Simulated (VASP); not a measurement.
All values below come from PBE GGA, VASP's PBE PAW potentials (set 64) (plane waves; VASP).

Input for VASP

POSCAR:
```
AlN
1
    1.5550000000    -2.6933390000     0.0000000000
    1.5550000000     2.6933390000     0.0000000000
    0.0000000000     0.0000000000     4.9800000000
Al N
2 2
Direct
  0.6666670000   0.3333330000   0.5000000000
  0.3333330000   0.6666670000   0.0000000000
  0.6666670000   0.3333330000   0.8820000000
  0.3333330000   0.6666670000   0.3820000000
```

KPOINTS:
```
Automatic mesh
0
Gamma
6 6 4
0 0 0
```

### INCAR
```
ALGO  =  Exact
NBANDS  =  192
SYSTEM  =  AlN
PREC  =  Normal
LASPH  =  .True.   ! aspherical one-centre terms
LCHARG  =  .False.
ENCUT  =  500   ! plane-wave cut-off (eV)
LWAVE  =  .True.
LOPTICS  =  .True.
LREAL  =  .False.   ! projection in real space or not
ISMEAR  =  0
EDIFF  =  1E-8   ! SCF stop (eV)
GGA  =  PE
NELM  =  1   ! most electronic steps
SIGMA  =  0.01   ! width (eV)
```

POTCAR, in this order: Al_GW N_GW_new (PBE.64 set). Program: vasp_std. Read from the step before: WAVECAR.

What VASP printed:

**OSZICAR**
```
       N       E                     dE             d eps       ncg     rms          rms(c)
DIA:   1    -0.298182772900E+02   -0.29818E+02    0.00000E+00     0   0.000E+00
   1 F= -.29818277E+02 E0= -.29818277E+02  d E =0.000000E+00
 imaginary and real dielectric function
```

OUTCAR:
```


 plasma frequency squared (from intraband transitions) (eV^2)
  --------------------------------------------------------------------------------------
       0.000       0.000       0.000
       0.000       0.000       0.000
       0.000       0.000       0.000

 plasma frequency squared (from interband transitions, int dw w eps(2)(w)) (eV^2)
  --------------------------------------------------------------------------------------
     521.072       0.000       0.000      -0.000       0.000      -0.000
       0.000       0.000     521.072       0.000      -0.000      -0.000
       0.000       0.000      -0.000       0.000     519.941       0.000
```
(Selected blocks of OUTCAR.)

### OUTCAR
```
 val. band max:        5.8545568088   @ k =   0.0000   0.0000   0.0000

 cond. band min:      10.0648787740   @ k =   0.0000   0.0000   0.0000



 k-point     1 :       0.0000    0.0000    0.0000
  band No.  band energies     occupation
      1      -9.3537      2.00000
      2      -7.2023      2.00000
      3      -0.1553      2.00000
      4       4.9808      2.00000
      5       4.9808      2.00000
      6       5.6323      2.00000
      7       5.6323      2.00000
      8       5.8546      2.00000
      9      10.0649      0.00000
     10      12.5139      0.00000
     11      16.4755      0.00000
     12      16.9964      0.00000
     13      16.9964      0.00000
     14      18.9454      0.00000
     15      18.9806      0.00000
     16      18.9807      0.00000
     17      20.3387      0.00000
     18      20.3387      0.00000
     19      20.6217      0.00000
     20      23.1694      0.00000
     21      23.1694      0.00000
     22      25.2649      0.00000
     23      28.2820      0.00000
     24      28.6161      0.00000
     25      28.6161      0.00000
     26      29.9698      0.00000
     27      32.8986      0.00000
     28      32.8987      0.00000
     29      35.3224      0.00000
     30      37.1461      0.00000
     31      37.1462      0.00000
     32      37.3040      0.00000
     33      40.1440      0.00000
     34      40.1441      0.00000
     35      42.2775      0.00000
     36      42.2775      0.00000
     37      43.2598      0.00000
     38      44.0923      0.00000
     39      44.5299      0.00000
     40      44.5299      0.00000
     41      45.8849      0.00000
     42      48.2774      0.00000
     43      50.4677      0.00000
     44      50.4677      0.00000
     45      52.9640      0.00000
     46      52.9640      0.00000
     47      55.0522      0.00000
     48      58.0690      0.00000
     49      58.5818      0.00000
     50      59.7485      0.00000
     51      59.7485      0.00000
     52      60.8268      0.00000
...
```

This step diagonalises the Hamiltonian once, starting from the orbitals of the step before, to get many empty bands for the optics. It is not a new self-consistent run.

The compound is AlN in the wurtzite structure. The cell was not relaxed at this level.
